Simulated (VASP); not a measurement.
# Be2Ag (P6/mmm) in VASP: single point with PBE

Aim: the single point of Be2Ag with PBE.

Everything below comes from runs of VASP 6.6.1. Logs are shortened: lines on timing, memory, paths and dates and some standing lists are left out, and cuts for length are marked.

## (1) The cell of the first run

Symmetry: P6/mmm, No. 191, hexagonal system. Conventional cell: a = 3.885 Å, b = 3.885 Å, c = 2.639 Å, α = 90.00°, β = 90.00°, γ = 120.00°. Be (site symmetry -6m2) has 5 Be at 2.24 to 2.64 Å and 6 Ag at 2.60 Å within 3.0 Å. Within 3.4 Å of Ag (site symmetry 6/mmm) lie 12 Be at 2.60 Å and 2 Ag at 2.64 Å.

## (2) Single point, PBE

POSCAR

```
Be2Ag
1.0
    3.8853653577      0.0000000000      0.0000000000
   -1.9426826788      3.3648251027      0.0000000000
    0.0000000000      0.0000000000      2.6391793836
Be Ag
2 1
Direct
    0.3333333333      0.6666666667      0.5000000000
    0.6666666667      0.3333333333      0.5000000000
    0.0000000000      0.0000000000      0.0000000000
```

INCAR.step1

```
PREC     = Accurate       # precision mode
ENCUT    = 520            # plane-wave cutoff, eV
EDIFF    = 1E-6           # SCF threshold, eV
ISMEAR   = 0              # smearing method
SIGMA    = 0.1            # smearing width, eV
LREAL    = False          # projectors in reciprocal space
LASPH    = True           # aspherical terms in the spheres
NELM     = 100            # most SCF steps
ALGO     = Normal         # electronic algorithm
ISIF     = 2              # what is computed and relaxed
LWAVE    = False          # write WAVECAR
LCHARG   = True           # write CHGCAR
LMAXMIX  = 4              # l up to which the mixer works
GGA      = PE             # functional
NBANDS   = 14             # bands
```

KPOINTS.step1

```
Automatic mesh
0
Gamma
  15 15 18
```

INCAR.step2

```
PREC     = Accurate       # precision mode
ENCUT    = 520            # plane-wave cutoff, eV
EDIFF    = 1E-6           # SCF threshold, eV
ISMEAR   = -5             # smearing method
SIGMA    = 0.1            # smearing width, eV
LREAL    = False          # projectors in reciprocal space
LASPH    = True           # aspherical terms in the spheres
NELM     = 100            # most SCF steps
ALGO     = Normal         # electronic algorithm
ISIF     = 2              # what is computed and relaxed
LWAVE    = False          # write WAVECAR
LCHARG   = False          # write CHGCAR
LMAXMIX  = 4              # l up to which the mixer works
GGA      = PE             # functional
LORBIT   = 11             # projections on sites
NEDOS    = 2001           # points of the DOS
ICHARG   = 11             # starting density
```

KPOINTS.step2

```
Automatic mesh
0
Gamma
  23 23 27
```

Potentials or basis: VASP PAW PBE potentials, release 64 (Be, Ag).

Run with:

```sh
> cat potpaw_PBE.64/Be/POTCAR potpaw_PBE.64/Ag/POTCAR > POTCAR
> cp INCAR.step1 INCAR
> cp KPOINTS.step1 KPOINTS
> mpirun -np 1 vasp_std > vasp.out
> cp INCAR.step2 INCAR
> cp KPOINTS.step2 KPOINTS
> mpirun -np 1 vasp_std > vasp.out
```

OUTCAR:

```text
PREC = Accurate
   ENCUT = 520
   EDIFF = 1E-6
   ISMEAR = -5
   LREAL = False
   LASPH = True
   NELM = 100
   ISIF = 2
   GGA = PE
   LORBIT = 11
   ICHARG = 11

 ion  position               nearest neighbor table
   1  0.333  0.667  0.500-   2 2.24   2 2.24   2 2.24   3 2.60   3 2.60   3 2.60   3 2.60   3 2.60
                             3 2.60
   2  0.667  0.333  0.500-   1 2.24   1 2.24   1 2.24   3 2.60   3 2.60   3 2.60   3 2.60   3 2.60
                             3 2.60
   3  0.000  0.000  0.000-   1 2.60   2 2.60   1 2.60   2 2.60   1 2.60   1 2.60   2 2.60   2 2.60
                             2 2.60   2 2.60   1 2.60   1 2.60

  LATTYP: Found a hexagonal cell.
 ALAT       =     3.8853653577
 C/A-ratio  =     0.6792615728

  Lattice vectors:

 A1 = (   3.8853653577,   0.0000000000,   0.0000000000)
 A2 = (  -1.9426826788,   3.3648251027,   0.0000000000)
 A3 = (   0.0000000000,   0.0000000000,   2.6391793836)

Analysis of symmetry for initial positions (statically):
=====================================================================
 Subroutine PRICEL returns:
 Original cell was already a primitive cell.

 Routine SETGRP: Setting up the symmetry group for a
 hexagonal supercell.

 Subroutine GETGRP returns: Found 24 space group operations
 (whereof 24 operations were pure point group operations)
 out of a pool of 24 trial point group operations.

The static configuration has the point symmetry D_6h.

Analysis of symmetry for dynamics (positions and initial velocities):
=====================================================================
 Subroutine PRICEL returns:
 Original cell was already a primitive cell.

 Routine SETGRP: Setting up the symmetry group for a
 hexagonal supercell.

 Subroutine GETGRP returns: Found 24 space group operations
 (whereof 24 operations were pure point group operations)
 out of a pool of 24 trial point group operations.

The dynamic configuration has the point symmetry D_6h.

 Subroutine INISYM returns: Found 24 space group operations
 (whereof 24 operations are pure point group operations),
 and found     1 'primitive' translations

----------------------------------------------------------------------------------------

                                     Primitive cell

  volume of cell :      34.5035

  direct lattice vectors                    reciprocal lattice vectors
     3.885365358  0.000000000  0.000000000     0.257376053  0.148596133  0.000000000
    -1.942682679  3.364825103  0.000000000     0.000000000  0.297192267  0.000000000
     0.000000000  0.000000000  2.639179384     0.000000000  0.000000000  0.378905658

  length of vectors
     3.885365358  3.885365358  2.639179384     0.297192267  0.297192267  0.378905658

  position of ions in fractional coordinates (direct lattice)
     0.333333333  0.666666667  0.500000000
     0.666666667  0.333333333  0.500000000
     0.000000000  0.000000000  0.000000000

  ion indices of the primitive-cell ions
   primitive index   ion index
                 1           1
                 2           2
                 3           3

----------------------------------------------------------------------------------------

 KPOINTS: Automatic mesh

Automatic generation of k-mesh.
 Grid dimensions read from file:
 generate k-points for:   23   23   27

 Generating k-lattice:

  Cartesian coordinates                     Fractional coordinates (reciprocal lattice)
     0.011190263  0.006460701  0.000000000     0.043478261 -0.000000000  0.000000000
     0.000000000  0.012921403  0.000000000     0.000000000  0.043478261  0.000000000
     0.000000000  0.000000000  0.014033543     0.000000000  0.000000000  0.037037037

  Length of vectors
     0.012921403  0.012921403  0.014033543

  Shift w.r.t. Gamma in fractional coordinates (k-lattice)
     0.000000000  0.000000000  0.000000000

 TETIRR: Found  14329 inequivalent tetrahedra from    85698

 Subroutine IBZKPT returns following result:
 ===========================================

 Found    784 irreducible k-points:

 Following reciprocal coordinates:
            Coordinates               Weight
  0.000000  0.000000  0.000000      1.000000
  0.043478  0.000000  0.000000      6.000000
  0.086957  0.000000  0.000000      6.000000
  0.130435  0.000000  0.000000      6.000000
  0.173913  0.000000  0.000000      6.000000
  0.217391  0.000000  0.000000      6.000000
[... 16 lines left out ...]
  0.478261  0.043478  0.000000      6.000000
  0.086957  0.086957  0.000000      6.000000
 [... further k-points ...]
   k-points           NKPTS =    784   k-points in BZ     NKDIM =    784   number of bands    NBANDS=     11
   number of dos      NEDOS =   2001   number of ions     NIONS =      3
   total plane-waves  NPLWV =  18000
   dimension x,y,z NGX =    30 NGY =   30 NGZ =   20
   dimension x,y,z NGXF=    60 NGYF=   60 NGZF=   40
   ions per type =               2   1
   NGX,Y,Z   is equivalent  to a cutoff of  12.84, 12.84, 12.60 a.u.
   NGXF,Y,Z  is equivalent  to a cutoff of  25.67, 25.67, 25.20 a.u.
 SYSTEM =  unknown system
   PREC   = accura    normal or accurate (medium, high low for compatibility)
   ISTART =      0    job   : 0-new  1-cont  2-samecut
   ICHARG =     11    charge: 1-file 2-atom 10-const
   ISPIN  =      1    spin polarized calculation?
   LNONCOLLINEAR =      F non collinear calculations
   LSORBIT =      F    spin-orbit coupling
   LASPH  =      T    aspherical Exc in radial PAW
   ENCUT  =  520.0 eV  38.22 Ry    6.18 a.u.   7.22  7.22  4.91*2*pi/ulx,y,z
   NELM   =    100;   NELMIN=  2; NELMDL=  0     # of ELM steps
   EDIFF  = 0.1E-05   stopping-criterion for ELM
   LREAL  =      F    real-space projection
   EDIFFG = 0.1E-04   stopping-criterion for IOM
   NSW    =      0    number of steps for IOM
   IBRION =     -1    ionic relax: 0-MD 1-quasi-New 2-CG
   NFREE  =      0    steps in history (QN), initial steepest desc. (CG)
   ISIF   =      2    stress and relaxation
   ISYM   =      2    0-nonsym 1-usesym 2-fastsym
   POTIM  = 0.5000    time-step for ionic-motion
   TEBEG  =    0.0;   TEEND  =   0.0 temperature during run
   PSTRESS=    0.0 pullay stress
   NELECT =      15.0000    total number of electrons
   NUPDOWN=      -1.0000    fix difference up-down
   EMIN   =  10.00;   EMAX   =-10.00  energy-range for DOS
   EFERMI =   0.00;   METHOD = LEGACY
   ISMEAR =    -5;   SIGMA  =   0.10  broadening in eV -4-tet -1-fermi 0-gaus
   EFERMI_NEDOS =   21; number of points for ismear=-14 and -15
   IALGO  =     38    algorithm
   IMIX   =      4    mixing-type and parameters
     AMIX     =   0.40;   BMIX     =  1.00
     AMIX_MAG =   1.60;   BMIX_MAG =  1.00
  volume/ion in A,a.u.               =      11.50        77.61
  Fermi-wavevector in a.u.,A,eV,Ry     =   1.240178  2.343597 20.926338  1.538042
  Thomas-Fermi vector in A             =   2.374630
   LORBIT       =     11    0 simple, 1 ext, 2 COOP (PROOUT), +10 PAW based schemes
   GGA     = PE    functional components
   LHFCALC =     F    Hartree Fock is set to
   AEXX    =    0.0000 exact exchange contribution
   IVDW    =     0    specifies the selected vdW correction
   LEPSILON=     F    determine dielectric tensor
   LRPA    =     F    only Hartree local field effects (RPA)
 non-spin polarized calculation
 Fermi weights with tetrahedron method with Bloechl corrections
  energy-cutoff  :      520.00
  volume of cell :       34.50
 maximum number of plane-waves:       951
 NGX is ok and might be reduce to    30

 number of electron      15.0000004 magnetization

 Free energy of the ion-electron system (eV)
  ---------------------------------------------------
  ext. energy  EPLUGINS =         0.00000000
  ---------------------------------------------------
  free energy    TOTEN  =        -9.50309652 eV

  energy without entropy =       -9.50309652  energy(sigma->0) =       -9.50309652

 E-fermi :   7.9237     XC(G=0): -11.2898

 val. band max:        7.9277185017   @ k =   0.3478   0.0870   0.2963
 cond. band min:       7.9183180894   @ k =   0.3478   0.2174   0.4444
 fundamental gap:     -0.0094004123
 Fermi energy:         7.9236667271

 k-point     1 :       0.0000    0.0000    0.0000
  band No.  band energies     occupation
      1      -2.0754      2.00000
      2       0.6485      2.00000
      3       1.3168      2.00000
      4       1.3168      2.00000
      5       3.1157      2.00000
      6       3.1157      2.00000
      7       9.8736      0.00000
      8       9.8736      0.00000
      9       9.9514      0.00000
     10       9.9515      0.00000
     11      11.9860      0.00000

 k-point     2 :       0.0435    0.0000    0.0000
  band No.  band energies     occupation
      1      -2.0528      2.00000
      2       0.6499      2.00000
      3       1.3097      2.00000
      4       1.3292      2.00000
      5       3.1128      2.00000
      6       3.1153      2.00000
      7       9.2257      0.00000
      8       9.2874      0.00000
      9      10.4783      0.00000
     10      10.5690      0.00000
     11      12.0839      0.00000

 k-point     3 :       0.0870    0.0000    0.0000
  band No.  band energies     occupation
      1      -1.9853      2.00000
      2       0.6540      2.00000
      3       1.2891      2.00000
      4       1.3661      2.00000
      5       3.1042      2.00000
      6       3.1139      2.00000
      7       8.4843     -0.11742
      8       8.6959      0.00000
      9      10.8465      0.00000
     10      11.2547      0.00000
     11      12.3903      0.00000
[... 267 lines left out ...]
 k-point    23 :       0.4783    0.0435    0.0000
  band No.  band energies     occupation
      1      -0.2318      2.00000
      2       0.7784      2.00000
      3       1.1609      2.00000
      4       2.2785      2.00000
      5       2.9389      2.00000
      6       2.9655      2.00000
      7       3.0880      2.00000
      8       5.2566      2.00000
      9      11.3136      0.00000
     10      17.2972      0.00000
     11      17.5049      0.00000

 k-point    24 :       0.0870    0.0870    0.0000
  band No.  band energies     occupation
      1      -1.8079      2.00000
      2       0.6647      2.00000
      3       1.2380      2.00000
      4       1.4638      2.00000
      5       3.0838      2.00000
      6       3.1097      2.00000
      7       7.4944      2.09605
      8       7.7170      1.77753
      9      11.5944      0.00000
     10      11.6742      0.00000
     11      13.2896      0.00000

 [... further k-points ...]
[... 5 lines left out ...]
  --------------------------------------------------------------------------------------
  -------------------------------------------------------------------------------------
  Total        0.0045074      0.0045074     -0.0977728      0.0000000     -0.0000000      0.0000000
  in kB        0.2093030      0.2093030     -4.5400998      0.0000000     -0.0000000      0.0000000
  external PRESSURE =      -1.3738313 kB  Pullay stress =       0.0000000 kB

 VOLUME and BASIS-vectors are now :
 -----------------------------------------------------------------------------
  energy-cutoff  :      520.00
  volume of cell :       34.50
      direct lattice vectors                 reciprocal lattice vectors
     3.885365358  0.000000000  0.000000000     0.257376053  0.148596133  0.000000000
    -1.942682679  3.364825103  0.000000000     0.000000000  0.297192267  0.000000000
     0.000000000  0.000000000  2.639179384     0.000000000  0.000000000  0.378905658

 POSITION                                       TOTAL-FORCE (eV/Angst)
 -----------------------------------------------------------------------------------
     -0.00000      2.24322      1.31959         0.000000      0.000000     -0.000000
      1.94268      1.12161      1.31959        -0.000000      0.000000      0.000000
      0.00000      0.00000      0.00000         0.000000      0.000000      0.000000
 -----------------------------------------------------------------------------------
    total drift:                                0.000000     -0.000000      0.000000

  FREE ENERGIE OF THE ION-ELECTRON SYSTEM (eV)
  ---------------------------------------------------
  free  energy   TOTEN  =        -9.5030965201 eV

  energy  without entropy=       -9.5030965201  energy(sigma->0) =       -9.50309652

 total charge

# of ion       s       p       d       tot
------------------------------------------
    1        0.378   0.572   0.000   0.950
    2        0.378   0.572   0.000   0.950
    3        0.467   0.568   9.035  10.070
--------------------------------------------------
tot          1.223   1.712   9.035  11.971
```

Run time: 1.9 min. Hardware: 1 thread of Intel Xeon 6975P-C (Granite Rapids), shared host; peak memory 0.44 GiB.

Results:

```yaml
Valence_electrons_inside_the_program's_atomic_spheres: Be 0.95; Ag 10.07
```
